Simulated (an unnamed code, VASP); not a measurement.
# TiTe2: VASP beside the unnamed code

Aim: how closely do two programs agree when they are given the same cell, functional and k mesh? The cell is taken from a series of runs on this material, whose earlier steps may have relaxed, scaled, displaced or heated it; both programs get it as it stands.

Method: plane waves, with VASP 6.6.1 beside it; PBE, in the unnamed code.

## Step 1: Starting point

The cell holds 3 atoms: 1 Ti and 2 Te. Cell: a = 3.754 Å, b = 3.782 Å, c = 30.424 Å, α = 90.0°, β = 90.0°, γ = 119.8°. Vacuum lies along c.

## Step 2: unnamed code: zone-centre phonons, PBE, pair 1

The unnamed code runs on its PAW soft_1 files.

Second derivatives magnify differences that forces hide, and they need a tight electronic threshold.

input.yaml

```yaml
crystal:
  lattice:
    - [3.7539879042, 0.0, 0.0]
    - [-1.8769939521, 3.2835593795, 0.0]
    - [0.0, 0.0, 30.424]
  atoms:
    - { symbol: Ti, position: [0.0, 0.0, 0.328687878] }
    - { symbol: Te, position: [0.3325328968, 0.6650657935, 0.3856702652] }
    - { symbol: Te, position: [0.6674671032, 0.3349342065, 0.2717054908] }
  periodic: [true, true, false]
kpoints:
  mp_grid: { grid: [12, 12, 1] }
hamiltonian:
  xc: pbe
  pseudopotentials: { kind: paw, paw: { folder: soft_1 } }
scf:
  occupations: { method: methfessel_paxton, width: 0.2 }
output:
  eigenvalues: true
phonons:
  method: dfpt
```

On the command line:

```console
$ dft run input.yaml --threads 8 --pin off --max-ram 16384MiB --backend cpu --events-out ev --progress --plain --runs-dir out
```

Numbers of over 12 decimals in the logs are rounded to 6 here.

What it wrote:

```text
Warning: crystal.symmetry: narrowed to the stabiliser of the run's FFT grids — unitary ops 4 → 2. A phonons.method: dfpt run fills in the rows of the dynamical matrix that it does not solve by its symmetry operations, which is exact only for operations that map its FFT grids onto themselves: filled in by any other, the frequencies could depend on the order in which like atoms are typed, or, by more than the grids' own error, on where the crystal sits among the grids' points. Excluded: 2 operations. The run can therefore solve more perturbations, solve them on more k-points, or both, and cost more. [rest of the remark cut]
Engine: dft, x86_64-unknown-linux-gnu
Pseudopotentials: kind: paw
Pseudopotential: Ti, paw, valence charge 12, recommended cutoff 420 eV (normal), soft_1/Ti.paw
Pseudopotential: Te, paw, valence charge 16, recommended cutoff 420 eV (normal), soft_1/Te.paw
Functional definition: PBE
  parameter kappa = 0.804
  parameter beta = 0.066725
  exchange = pbe_x(kappa = kappa, mu = beta*pi^2/3)
  correlation = pbe_c(beta = beta)
Crystal: 3 atoms, lattice volume = 375.020 Å³
Basis set: ecut = 420 eV, 7357 PW (Γ), exchange–correlation on 54×54×432 points (8 copies of the dense FFT grid, shifted against one another)
Bands: 27, of which v1, the nominal top of the filled ones, is band 22 counted from 1 (21 counted from 0)
Symmetry: 4 space group operations
k-points: 43 of 144 (irreducible under 2 space group operations, time reversal used)
Non-local potential: Ti, projectors of the file, l = 0: 3, l = 1: 2, l = 2: 3, l = 3: 1
Non-local potential: Te, projectors of the file, l = 0: 2, l = 1: 2, l = 2: 2, l = 3: 1
PAW form: soft (Blöchl's): semilocal exchange-correlation on the pseudo side does not see the compensation charge
PAW one-centre angular grid: Ti, 590 points (default); XC on 64 Gauss nodes
PAW one-centre angular grid: Te, 590 points (default); XC on 64 Gauss nodes
Initial density: superposition of atomic densities (neutral atoms: chi_scale 0, normalization atom)
Initial wavefunctions: pseudopotential atomic-orbital guess
Functional: x = pbe(κ = 0.804, μ = 0.219515), c = pbe(β = 0.066725)
iter 1 solved again at ethr=3.10e-3 eV; its pass at ethr=3.10e-3 eV (dr2=1.36e0 eV) is discarded
SCF iter   1: F=—  HF=-16462.143463 eV  |F-HF|=—  |Δ(HF+E_count)|=         —  Δρ=1.35e-2  dr2=1.36e0  ethr=3.10e-3  ⟨swp⟩=1.3  Hψ=9122  notcnv=0
preconditioner: auto → LDOS  [metal: Δε(μ)=0.061 eV  Ē_g=6.205 eV  σ=0.200 eV  W_gap=0.25  n_scr=18 (ndim 8)  ℏωp=7.7 eV  f_vac=0.744  D(μ)=1.10/eV (n_scr^D=6)  β→1.0]
SCF iter   2: F=—  HF=-16462.455393 eV  |F-HF|=—  |Δ(HF+E_count)|=   3.12e-1  S|Δr|=    0.00e0  Δρ=1.20e-2  dr2=3.59e0  ethr=3.09e-3  ⟨swp⟩=4.7  Hψ=3686  notcnv=0  recentre
SCF iter   3: F=—  HF=-16461.877691 eV  |F-HF|=—  |Δ(HF+E_count)|=   5.78e-1  S|Δr|=    0.00e0  Δρ=4.78e-3  dr2=2.65e-1  ethr=3.09e-3  ⟨swp⟩=4.0  Hψ=3026  notcnv=0  defer=1
SCF iter   4: F=—  HF=-16461.852986 eV  |F-HF|=—  |Δ(HF+E_count)|=   2.47e-2  S|Δr|=    0.00e0  Δρ=2.11e-3  dr2=3.01e-2  ethr=6.02e-4  ⟨swp⟩=2.7  Hψ=1797  notcnv=0  defer=1
SCF iter   5: F=—  HF=-16461.849123 eV  |F-HF|=—  |Δ(HF+E_count)|=   3.86e-3  S|Δr|=    0.00e0  Δρ=4.41e-4  dr2=9.70e-4  ethr=6.83e-5  ⟨swp⟩=2.5  Hψ=1540  notcnv=0  defer=1
SCF iter   6: F=—  HF=-16461.849044 eV  |F-HF|=—  |Δ(HF+E_count)|=   7.96e-5  S|Δr|=    0.00e0  Δρ=7.54e-5  dr2=4.28e-5  ethr=2.21e-6  ⟨swp⟩=3.5  Hψ=2446  notcnv=0  defer=1
SCF iter   7: F=—  HF=-16461.849068 eV  |F-HF|=—  |Δ(HF+E_count)|=   2.43e-5  S|Δr|=    0.00e0  Δρ=2.27e-5  dr2=3.80e-6  ethr=9.72e-8  ⟨swp⟩=3.3  Hψ=2141  notcnv=0  defer=1
SCF iter   8: F=—  HF=-16461.849136 eV  |F-HF|=—  |Δ(HF+E_count)|=   6.79e-5  S|Δr|=    0.00e0  Δρ=3.84e-6  dr2=2.42e-7  ethr=8.63e-9  ⟨swp⟩=2.3  Hψ=1818  notcnv=0  defer=1
SCF iter   9: F=—  HF=-16461.849136 eV  |F-HF|=—  |Δ(HF+E_count)|=   1.15e-7  S|Δr|=    0.00e0  Δρ=6.26e-7  dr2=2.69e-9  ethr=5.50e-10  ⟨swp⟩=3.3  Hψ=1970  notcnv=0  defer=1
SCF iter  10: F=—  HF=-16461.849136 eV  |F-HF|=—  |Δ(HF+E_count)|=   1.05e-8  S|Δr|=    0.00e0  Δρ=2.82e-7  dr2=4.85e-10  ethr=6.11e-12  ⟨swp⟩=4.0  Hψ=2979  notcnv=0  defer=1
SCF iter  11: F=—  HF=-16461.849136 eV  |F-HF|=—  |Δ(HF+E_count)|=  6.91e-10  S|Δr|=    0.00e0  Δρ=5.75e-8  dr2=1.05e-11  ethr=1.10e-12  ⟨swp⟩=3.3  Hψ=2526  notcnv=0  defer=1
SCF iter  12: F=-16461.849136 eV  HF=-16461.849136 eV  |F-HF|=1.09e-11  |Δ(HF+E_count)|=  4.26e-10  S|Δr|=    0.00e0  Δρ=1.38e-8  dr2=1.26e-12  ethr=1.00e-12  ⟨swp⟩=14.5  Hψ=8346  notcnv=0
SCF 1 converged in 12 iterations: F = -16461.849136 eV  dr2 = 1.26e-12
  greatest PAW one-centre occupation: 0.999 electrons in one spin orbital (limit 2), on the Ti atom at site 0 (counted from 0), in its partial waves of l = 0
DFPT response loops at Γ: preconditioner auto → none (partly filled bands, converged f_vac=0.750); β = 0.50; Broyden in place of MSR1
SCF converged after 12 iterations
Stability not checked: this state was not tested for a lower state beside it, because cold or Methfessel-Paxton smearing, or corrected tetrahedra, fill the levels in a way that the test cannot read (fill_not_monotonic; see scf.lower_state_search)
Free energy (F): -16461.849136 eV
Harris-Foulkes:  -16461.849136 eV  (|F-HF|=1.09e-11)
Internal energy: -16461.853146 eV  (E = F + TS)
E sigma→0 (E₀):  -16461.850138 eV
Entropy (-TS):   0.004010 eV (1.337 meV/atom)
Fermi energy:    -4.858206 eV
--- Per-component energies (eV) ---
  E_band       = -1329.057022
  E_kinetic    = 622.940736
  E_local      = -86669.128770  (includes V_loc(G=0)·N_el)
  E_nonlocal   = 193.200219
  E_hartree    = 42919.690156
  E_xc         = -360.092918
  E_vxc        = -347.993672  (∫ρ·V_xc dr)
  E_paw        = -10385.673368  (= ΣΔE_a)
  E_vpaw       = -967.455850  (= ΣTr[D̂ρ^β])
  E_aug_tail   = 0.000105  (compensation charges beyond the density's cutoff)
  E_ewald      = 37217.210694
  E_smearing   = 0.004010  (= −TS)
  E_closure    = -0.000000  (closes the sum)
  Σ components = -16461.849136   (vs F -16461.849136, Δ=0.00e0)
--- Band table (eV; the first three rows and the last of 43) ---
  k-point 0: bands = [... 18 lower, -6.3342, -6.2354, -4.4720, -4.4371, -4.3418, -3.8112, -3.7306, -1.5534, ... 1 higher]
  k-point 1: bands = [... 18 lower, -6.3228, -5.9360, -4.9543, -4.6563, -4.4175, -3.7413, -3.5817, -1.9987, ... 1 higher]
  k-point 2: bands = [... 18 lower, -6.3059, -6.0846, -5.7343, -5.0167, -4.5193, -3.6409, -3.4341, -2.5856, ... 1 higher]
  k-point 42: bands = [... 18 lower, -7.4896, -7.1055, -7.0872, -6.4691, -4.0124, -3.7731, -3.4962, -2.9002, ... 1 higher]
--- Phonons (Γ-DFPT): 9 representative perturbations + reference, on 43 of 144 k-points (Σ response iterations 44) ---
  ASR residual: 8.901e-5 → 0.000e0 eV/Å²; symmetrization residual: 3.491e-5 eV/Å²
  The last average, over the group as it would stand without the narrowing to the FFT grids, took up to 1.043e-5 eV/Å² of the zone centre's force constants
  ASR residual per site (eV/Å²): 8.90e-5 5.25e-5 4.87e-5
  Γ frequencies (cm⁻¹): 0.00 0.00 0.00 92.24 92.36 133.41 149.84 151.40 258.69
  non-analytic LO–TO correction: not included (Born effective charges unavailable; polar crystals: no LO–TO splitting at Γ)
```

It took 27 s on 8 threads of AMD EPYC 9B45 (Zen 5), shared host; peak memory 2.1 GiB.

(Continued in part 2 of 3.)

[Lines on the potential files, build, host, timing and source positions are cut from VASP's logs without a mark.]

[Logs are printed without paths, hosts, clocks, repeated set-up lines and the standing remarks that a program may print on its own settings, such as how far it seeks lower states.]

[Hosts, paths, dates, database ids (printed as entryN), source tags and the programs' standing remarks are cut or masked in the printed files.]

[VASP runs that did not converge can be left out without a line of their own.]
